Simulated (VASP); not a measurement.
## GaN in VASP 6.6.1, single-point calculation

INCAR

```
SIGMA = 0.01
ISMEAR = 0
NBANDS = 16
ALGO = Normal
LASPH = .TRUE.
ENCUT = 520
LCHARG = .FALSE.
LWAVE = .FALSE.
ISIF = 2
EDIFF = 1E-7
LREAL = .FALSE.
METAGGA = R2SCAN
IBRION = -1
NSW = 0
PREC = Accurate
NELM = 4
```

KPOINTS

```
KPOINTS created by Atomic Simulation Environment
0
Gamma
10 10 10
0 0 0
```

POSCAR

```
Ga N
 1.0000000000000000
     0.0000000000000000    2.3164211173000000    2.3164211173000000
     2.3164211173000000    0.0000000000000000    2.3164211173000000
     2.3164211173000000    2.3164211173000000    0.0000000000000000
 Ga  N
   1   1
Cartesian
  0.0000000000000000  0.0000000000000000  0.0000000000000000
  1.1582105586500000  1.1582105586500000  1.1582105586500000
```

The recommended PBE PAW datasets give the neutral cell 18 valence electrons.

Command

```
mpirun -np 1 vasp_std
```

Q: How does this run end, and what does it give?

A: It didn't converge.

OSZICAR

```
N       E                     dE             d eps       ncg     rms          rms(c)
DAV:   1     0.709998059643E+02    0.71000E+02   -0.94996E+03  1688   0.199E+03
DAV:   2    -0.204556739177E+02   -0.91455E+02   -0.84898E+02  1752   0.332E+02
DAV:   3    -0.265701822930E+02   -0.61145E+01   -0.60878E+01  1728   0.723E+01
DAV:   4    -0.266462453881E+02   -0.76063E-01   -0.76050E-01  1904   0.866E+00
   1 F= -.26646245E+02 E0= -.26646245E+02  d E =-.222785E-57
```

Standard output (part)

```
POSCAR found type information on POSCAR GaN
 POSCAR found :  2 types and       2 ions
 LDA part: xc-table for (None), standard interpolation
 POSCAR, INCAR and KPOINTS ok, starting setup
 WAVECAR not read
 entering main loop
|     The electronic self-consistency was not achieved in the given           |
|     number of steps (NELM). The forces and other quantities evaluated       |
|     might not be reliable so examine the results carefully. If you find     |
|     spurious results, we suggest increasing NELM, if you were close to      |
|     convergence or switching to a different ALGO or adjusting the           |
|     density mixing parameters otherwise.                                    |
```

The fault: too few electronic steps.

Timing: the VASP run behind this (2 atoms in its input) lasted 19 s of wall time on one MPI rank of Intel Xeon Platinum 8488C. The host was shared with other jobs, which can slow a run.
